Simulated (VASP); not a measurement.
MoP (space group P-6m2): computed properties

Computed with r2SCAN meta-GGA, VASP's PBE PAW potentials (set 64) (plane waves; VASP).

```yaml
space_group: P-6m2 (187)
cell: a = 3.234 Å, b = 3.234 Å, c = 3.181 Å, α = 90.00°, β = 90.00°, γ = 120.00°
volume_per_atom: 14.40 Å^3/atom
band gap (over mesh and band path): none (metal, semimetal or under 0.01 eV)
band_gap_with_spin_orbit_coupling: none (metallic)
density: 7.32 g/cm³
```

```
MoP
1.0
    3.23374     0.00000     0.00000
   -1.61687     2.80050     0.00000
    0.00000     0.00000     3.18070
Mo P
1 1
Direct
  0.00000   0.00000   0.00000
  0.33333   0.66667   0.50000
```

The structure comes from a computed database's MoP entry (P-6m2); how it stands against other phases isn't given here. It was relaxed first. Symmetry was kept, so distortions that lower it aren't found. The electron count is odd and the run is not spin-polarised, which forces a metal.
